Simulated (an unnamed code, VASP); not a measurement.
# Cross-check of TaAl29 (S5(310) boundary in fcc Al with Ta (substitutional)) between VASP and the unnamed code, part 2 of 3

Wanted: the spread between two codes on one cell, functional and k mesh. Of the first pair: The structure shown is the start of the unnamed-code relaxation below; VASP solves that cell, so the two are compared at the walk's first step.

VASP 6.6.1 and the unnamed code.

So far: Starting point; the unnamed code: relaxation, PBE.

## (3) VASP: single point, PBE, start cell, pair 1

Level of this step: PBE; plane waves and PAW (Al, Ta_pv) (VASP).

The same cell, functional, mesh and smearing now go to VASP, with its own data sets.

Lines of VASP's logs that name or quote its potential files are left out.

INCAR

```
SYSTEM = TaAl29
PREC = Accurate
ENCUT = 400
EDIFF = 1E-06
NELM = 120
ISMEAR = -1
SIGMA = 0.1
LREAL = .FALSE.
ALGO = Normal
GGA = PE
NBANDS = 72
LASPH = .TRUE.
LORBIT = 11
LWAVE = .FALSE.
LCHARG = .FALSE.
ISIF = 2
GGA_COMPAT = .FALSE.
KPAR = 4
```

POSCAR

```
TaAl29
1.0
    6.4004025500      0.0000000000      0.0000000000
    0.0000000000      4.0479700000      0.0000000000
    0.0000000000      0.0000000000     30.2012076500
Al Ta
29 1
Direct
    0.8999999539      0.5000000000      0.1655562936
    0.6000000734      0.0000000000      0.1867488236
    0.3000000367      0.5000000000      0.2079413867
    0.0000000000      0.0000000000      0.2291339168
    0.7000000336      0.5000000000      0.2503264468
    0.3999999969      0.0000000000      0.2715189768
    0.0999999602      0.5000000000      0.2927115400
    0.7999999938      0.0000000000      0.3139040700
    0.4999999570      0.5000000000      0.3350966000
    0.2000000766      0.0000000000      0.3562891300
    0.8999999539      0.5000000000      0.3774816932
    0.6000000734      0.0000000000      0.3986742232
    0.3000000367      0.5000000000      0.4198667532
    0.6000000734      0.0000000000      0.4834443764
    0.8999999539      0.5000000000      0.5046369065
    0.2000000766      0.0000000000      0.5258294365
    0.4999999570      0.5000000000      0.5470219996
    0.7999999938      0.0000000000      0.5682145297
    0.0999999602      0.5000000000      0.5894070597
    0.3999999969      0.0000000000      0.6105995897
    0.7000000336      0.5000000000      0.6317921529
    0.0000000000      0.0000000000      0.6529846829
    0.3000000367      0.5000000000      0.6741772129
    0.6000000734      0.0000000000      0.6953697429
    0.8999999539      0.5000000000      0.7165623061
    0.2000000766      0.0000000000      0.7377548361
    0.4999999570      0.5000000000      0.7589473661
    0.7999999938      0.0000000000      0.7801398962
    0.0999999602      0.5000000000      0.8013324593
    0.0000000000      0.0000000000      0.4410592833
```

KPOINTS

```
Automatic mesh
0
Gamma
4 6 1
0 0 0
```

The projector-augmented-wave data sets are Al and Ta_pv (PBE family, release 64).

The run is started by

```
mpirun -np 4 vasp_std
```

Numbers of over 12 decimals in the logs are rounded to 6 here.

What it wrote:

```text
[banner, memory and clock lines left out]
running    4 mpi-ranks, on    1 nodes
 distrk:  each k-point on    1 cores,    4 groups
 distr:  one band on    1 cores,    1 groups

 POSCAR found type information on POSCAR AlTa
 POSCAR found :  2 types and      30 ions
|                                                                             |
|               ----> ADVICE to this user running VASP <----                  |
|                                                                             |
|     You have a (more or less) 'large supercell' and for larger cells it     |
|     might be more efficient to use real-space projection operators.         |
|     Therefore, try LREAL= Auto in the INCAR file.                           |
|     Mind: For very accurate calculation, you might also keep the            |
|     reciprocal projection scheme (i.e. LREAL=.FALSE.).                      |
|                                                                             |

 LDA part: xc-table for (Slater+PW92), standard interpolation
 POSCAR, INCAR and KPOINTS ok, starting setup
 FFT: planning ... GRIDC
 FFT: planning ... GRID_SOFT
 FFT: planning ... GRID
 WAVECAR not read
 entering main loop
       N       E                     dE             d eps       ncg     rms          rms(c)
DAV:   1     0.186142737173E+03    0.18614E+03   -0.30786E+04  1920   0.864E+02
DAV:   2    -0.100300325905E+03   -0.28644E+03   -0.26757E+03  2072   0.151E+02
DAV:   3    -0.119664278813E+03   -0.19364E+02   -0.18393E+02  2552   0.333E+01
DAV:   4    -0.120487241678E+03   -0.82296E+00   -0.81504E+00  2800   0.715E+00
DAV:   5    -0.120508553990E+03   -0.21312E-01   -0.21286E-01  2592   0.117E+00    0.131E+01
DAV:   6    -0.121946439603E+03   -0.14379E+01   -0.19633E+01  1984   0.149E+01    0.813E+00
DAV:   7    -0.123675444415E+03   -0.17290E+01   -0.37332E+01  2264   0.226E+01    0.938E+00
DAV:   8    -0.120925470116E+03    0.27500E+01   -0.39067E+01  2120   0.171E+01    0.591E+00
DAV:   9    -0.118222871139E+03    0.27026E+01   -0.26979E+01  2408   0.144E+01    0.428E+00
DAV:  10    -0.116587389971E+03    0.16355E+01   -0.65218E+00  2152   0.605E+00    0.137E+00
DAV:  11    -0.116601819152E+03   -0.14429E-01   -0.79748E-01  2152   0.221E+00    0.930E-01
DAV:  12    -0.116596594600E+03    0.52246E-02   -0.56704E-02  2192   0.739E-01    0.629E-01
DAV:  13    -0.116589226128E+03    0.73685E-02   -0.11536E-02  2368   0.298E-01    0.453E-01
DAV:  14    -0.116581345568E+03    0.78806E-02   -0.67088E-03  2064   0.198E-01    0.148E-01
[...]
DAV:  19    -0.116577740251E+03   -0.47194E-03   -0.12894E-04  2008   0.305E-02    0.146E-02
DAV:  20    -0.116578286742E+03   -0.54649E-03   -0.61127E-05  1984   0.207E-02    0.130E-02
DAV:  21    -0.116578705976E+03   -0.41923E-03   -0.26745E-05  1944   0.122E-02    0.870E-03
DAV:  22    -0.116578822959E+03   -0.11698E-03   -0.56589E-06  1864   0.618E-03    0.485E-03
DAV:  23    -0.116578866354E+03   -0.43395E-04   -0.31580E-06  1616   0.407E-03    0.242E-03
DAV:  24    -0.116578881609E+03   -0.15255E-04   -0.11932E-06  1536   0.223E-03    0.120E-03
DAV:  25    -0.116578883520E+03   -0.19108E-05   -0.18590E-07  1336   0.123E-03    0.814E-04
DAV:  26    -0.116578884447E+03   -0.92704E-06   -0.19168E-07  1360   0.957E-04
   1 F= -.11657888E+03 E0= -.11636451E+03  d E =-.428757E+00
```

Parts of OUTCAR (step 3):

```text
ion  position               nearest neighbor table
   1  0.900  0.500  0.166-   2 2.86   2 2.86   5 2.86   4 2.86   4 2.86   3 2.86
   2  0.600  0.000  0.187-   1 2.86   1 2.86   4 2.86   5 2.86   5 2.86   6 2.86   3 2.86   3 2.86

  LATTYP: Found a simple orthorhombic cell.
 ALAT       =     4.0479700000
 B/A-ratio  =     1.5811388301
 C/A-ratio  =     7.4608279335

 Subroutine GETGRP returns: Found  2 space group operations
 (whereof  2 operations were pure point group operations)

The static configuration has the point symmetry C_1h.

 Found     12 irreducible k-points:

   k-points           NKPTS =     12   k-points in BZ     NKDIM =     12   number of bands    NBANDS=     72

   dimension x,y,z NGX =    42 NGY =   28 NGZ =  200
   dimension x,y,z NGXF=    84 NGYF=   56 NGZF=  400

   ENCUT  =  400.0 eV  29.40 Ry    5.42 a.u.  10.44  6.60 49.25*2*pi/ulx,y,z

   NELECT =      98.0000    total number of electrons

 k-points in reciprocal lattice and weights: Automatic mesh
   0.00000000  0.00000000  0.00000000       0.042
   0.25000000  0.00000000  0.00000000       0.083
   0.50000000  0.00000000  0.00000000       0.042
   0.00000000  0.16666667  0.00000000       0.083
   0.25000000  0.16666667  0.00000000       0.167
   0.50000000  0.16666667  0.00000000       0.083
   0.00000000  0.33333333  0.00000000       0.083
   0.25000000  0.33333333  0.00000000       0.167
   0.50000000  0.33333333  0.00000000       0.083
   0.00000000  0.50000000  0.00000000       0.042
   0.25000000  0.50000000  0.00000000       0.083
   0.50000000  0.50000000  0.00000000       0.042

 average (electrostatic) potential at core
       1 -77.1240       2 -77.1494       3 -77.1358       4 -77.1036       5 -77.0519
       6 -77.1331       7 -77.1142       8 -77.1474       9 -77.0886      10 -77.0519
      11 -76.8682      12 -76.9925      13 -76.9756      14 -77.0303      15 -76.8442
      16 -76.9252      17 -77.0610      18 -77.1306      19 -77.1062      20 -77.1343
      21 -77.1277      22 -77.1243      23 -77.1281      24 -77.1437      25 -77.0517
      26 -77.0875      27 -77.1081      28 -77.1601      29 -77.1166      30 -39.3736

 E-fermi :   3.4930

 k-point     1 :       0.0000    0.0000    0.0000
  band No.  band energies     occupation
    ...
     40       2.7508      1.99880
     41       2.9244      1.99324
     42       3.1800      1.91620
     43       3.3078      1.72859
     44       3.5237      0.84774
     45       3.7719      0.11580
     46       3.8829      0.03971
     47       4.0240      0.00983
     48       4.0596      0.00690
     49       4.2162      0.00145
    ...

 k-point     2 :       0.2500    0.0000    0.0000
  band No.  band energies     occupation
    ...
     43       3.2745      1.79780
     44       3.3133      1.71556
     45       3.3622      1.57428
     46       3.4377      1.26956
     47       3.5402      0.76822
     48       3.7062      0.21196
     49       3.8638      0.04788
     50       3.9809      0.01508
     51       4.0735      0.00601
     52       4.2265      0.00130
    ...

 k-point     3 :       0.5000    0.0000    0.0000
  band No.  band energies     occupation
    ...
     46       3.2344      1.85983
     47       3.2401      1.85224
     48       3.2624      1.81873
     49       3.4156      1.36847
     50       3.4939      0.99511
     51       3.6761      0.27608
     52       3.8349      0.06337
     53       4.0393      0.00845
     54       4.2208      0.00138
     55       4.2677      0.00086
    ...

  Total      -13.7607885     -9.2924795     -0.8544467      0.0000000      0.0000000      0.3649865
  in kB      -28.1763685    -19.0271310     -1.7495512      0.0000000      0.0000000      0.7473404
  external PRESSURE =     -16.3176836 kB  Pullay stress =       0.0000000 kB

  energy-cutoff  :      400.00
  volume of cell :      782.47
      direct lattice vectors                 reciprocal lattice vectors
     6.400402550  0.000000000  0.000000000     0.156240173  0.000000000  0.000000000
     0.000000000  4.047970000  0.000000000     0.000000000  0.247037404  0.000000000
     0.000000000  0.000000000 30.201207650     0.000000000  0.000000000  0.033111259

 POSITION                                       TOTAL-FORCE (eV/Angst)
 -----------------------------------------------------------------------------------
      5.76036      2.02399      5.00000        -0.083494      0.000000      0.225989
      3.84024      0.00000      5.64004         0.157053      0.000000     -0.118644
      1.92012      2.02399      6.28008        -0.178661      0.000000     -0.198451
      0.00000      0.00000      6.92012        -0.036088      0.000000     -0.096759
      4.48028      2.02399      7.56016         0.011613      0.000000     -0.028226
      2.56016      0.00000      8.20020        -0.035540      0.000000     -0.010710
      0.64004      2.02399      8.84024        -0.089524      0.000000      0.014968
      5.12032      0.00000      9.48028         0.006344      0.000000     -0.147800
      3.20020      2.02399     10.12032         0.168079      0.000000      0.114173
      1.28008      0.00000     10.76036        -0.029511      0.000000      0.213444
      5.76036      2.02399     11.40040        -0.076959      0.000000      0.354910
      3.84024      0.00000     12.04044         0.319474      0.000000     -0.446356
      1.92012      2.02399     12.68048        -0.057793      0.000000      0.585274
      3.84024      0.00000     14.60060        -0.185526      0.000000      0.520786
      5.76036      2.02399     15.24064         0.196038      0.000000     -0.369315
      1.28008      0.00000     15.88068         0.084013      0.000000     -0.456312
      3.20020      2.02399     16.52072         0.068848      0.000000     -0.242870
      5.12032      0.00000     17.16077         0.033372      0.000000      0.106588
      0.64004      2.02399     17.80081        -0.048405      0.000000     -0.158374
      2.56016      0.00000     18.44084        -0.045878      0.000000     -0.022070
      4.48028      2.02399     19.08089         0.041605      0.000000      0.046675
      0.00000      0.00000     19.72093         0.036158      0.000000      0.026818
      1.92012      2.02399     20.36097        -0.062999      0.000000     -0.029639
      3.84024      0.00000     21.00101        -0.035838      0.000000      0.068630
      5.76036      2.02399     21.64105         0.067967      0.000000      0.016275
      1.28008      0.00000     22.28109         0.033376      0.000000      0.137047
      3.20020      2.02399     22.92113        -0.133012      0.000000      0.303404
      5.12032      0.00000     23.56117         0.122372      0.000000      0.049909
      0.64004      2.02399     24.20121        -0.115833      0.000000     -0.393518
      0.00000      0.00000     13.32052        -0.131250      0.000000     -0.065845
 -----------------------------------------------------------------------------------
    total drift:                               -0.000279      0.000000      0.000080

  FREE ENERGIE OF THE ION-ELECTRON SYSTEM (eV)
  ---------------------------------------------------
  free  energy   TOTEN  =      -116.5788844465 eV

  energy  without entropy=     -116.1501271422  energy(sigma->0) =     -116.36450579

 total charge
# of ion       s       p       d       tot
------------------------------------------
    1        0.498   0.262   0.000   0.760
    2        0.465   0.293   0.000   0.758
    3        0.449   0.311   0.000   0.760
    4        0.437   0.330   0.000   0.766
    5        0.431   0.342   0.000   0.773
    6        0.432   0.334   0.000   0.766
    7        0.428   0.339   0.000   0.767
    8        0.438   0.327   0.000   0.765
    9        0.423   0.344   0.000   0.768
   10        0.418   0.354   0.000   0.771
   11        0.424   0.353   0.000   0.777
   12        0.430   0.349   0.000   0.779
   13        0.440   0.326   0.000   0.765
   14        0.436   0.333   0.000   0.769
   15        0.429   0.344   0.000   0.773
   16        0.432   0.337   0.000   0.769
   17        0.429   0.339   0.000   0.768
   18        0.444   0.324   0.000   0.768
   19        0.424   0.341   0.000   0.765
   20        0.432   0.336   0.000   0.768
   21        0.434   0.334   0.000   0.768
   22        0.432   0.335   0.000   0.767
   23        0.432   0.335   0.000   0.767
   24        0.430   0.336   0.000   0.766
   25        0.428   0.344   0.000   0.772
   26        0.437   0.330   0.000   0.767
   27        0.448   0.312   0.000   0.760
   28        0.465   0.293   0.000   0.758
   29        0.502   0.259   0.000   0.762
   30        0.314   6.096   2.350   8.760
--------------------------------------------------
tot         13.060  15.593   2.350  31.003

[... 3 further parts left out ...]
```

## (4) Comparison

Known differences besides the potentials themselves: the data sets hold 100 valence electrons in the unnamed code (on its PAW soft_1 files) and 98 in VASP; the cutoff is 420 eV in the unnamed code and 400 eV in VASP. Total energies have different zeros and are not compared.

Forces on 8 of the 30 atoms, those with the largest forces and the largest differences (eV/Å; atoms numbered as in POSCAR):

```csv
atom,"unnamed code x, y, z","VASP x, y, z"
Al11,"-0.077, 0.000, 0.356","-0.077, 0.000, 0.355"
Al12,"0.322, 0.000, -0.445","0.319, 0.000, -0.446"
Al13,"-0.059, 0.000, 0.585","-0.058, 0.000, 0.585"
Al14,"-0.183, 0.000, 0.518","-0.186, 0.000, 0.521"
Al15,"0.196, 0.000, -0.370","0.196, 0.000, -0.369"
Al16,"0.083, 0.000, -0.456","0.084, 0.000, -0.456"
Al29,"-0.115, 0.000, -0.393","-0.116, 0.000, -0.394"
Ta30,"-0.134, 0.000, -0.067","-0.131, 0.000, -0.066"
```

The forces differ by 0.7 meV/Å r.m.s., which is 0.5 % of the r.m.s. force of 0.158 eV/Å (both taken over all components).

## (5) the unnamed code: relaxation, PBE

This run makes the geometry at which the two programs are then compared.

The structure compared here is the end of the unnamed-code relaxation.

This is the run of step 2 again, met here at its other cell.

(Part 2 of 3 ends here.)

[Lines on the potential files, build, host, timing and source positions are cut from VASP's logs without a mark.]

[Logs are printed without paths, hosts, clocks, repeated set-up lines and the standing remarks that a program may print on its own settings, such as how far it seeks lower states.]

[Hosts, paths, dates, database ids (printed as entryN), source tags and the programs' standing remarks are cut or masked in the printed files.]

[VASP runs that did not converge can be left out without a line of their own.]
